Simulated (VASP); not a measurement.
OSZICAR of a static VASP run on a slab of silicon on gold (28 Au and 24 Si atoms):

### OSZICAR
```
       N       E                     dE             d eps       ncg     rms          rms(c)
DAV:   1    -0.212349787015E+03   -0.21235E+03   -0.43549E-04  2806   0.863E-02    0.578E-02
DAV:   2    -0.212362880235E+03   -0.13093E-01   -0.39808E-02  3238   0.348E-01    0.519E-01
DAV:   3    -0.212351353515E+03    0.11527E-01   -0.56328E-02  3472   0.514E-01    0.172E-01
DAV:   4    -0.212349624155E+03    0.17294E-02   -0.46381E-03  3080   0.280E-01    0.170E-02
DAV:   5    -0.212349621852E+03    0.23024E-05   -0.87917E-05  2128   0.160E-02    0.596E-03
DAV:   6    -0.212349621743E+03    0.10883E-06   -0.56511E-06  1928   0.378E-03
   1 F= -.21234962E+03 E0= -.21234878E+03  d E =-.253804E-02
```

### Question
Which electronic solver shows in the log?

### Answer
It is blocked Davidson (ALGO = Normal, or the opening steps of other solvers). The INCAR had ALGO = Normal.

### Question
Can the final energy be trusted as converged?

### Answer
The run converged. It stopped with EDIFF = 1E-6, NELM = 100 (PBE GGA, plane waves, VASP's PBE PAW potentials (set 64)). This holds for the electrons at fixed atoms: the run is a single point, and forces of up to 0.09 eV/Å remain, so the energy isn't that of a fully relaxed structure.

The cell is a stack of two materials on one in-plane lattice.
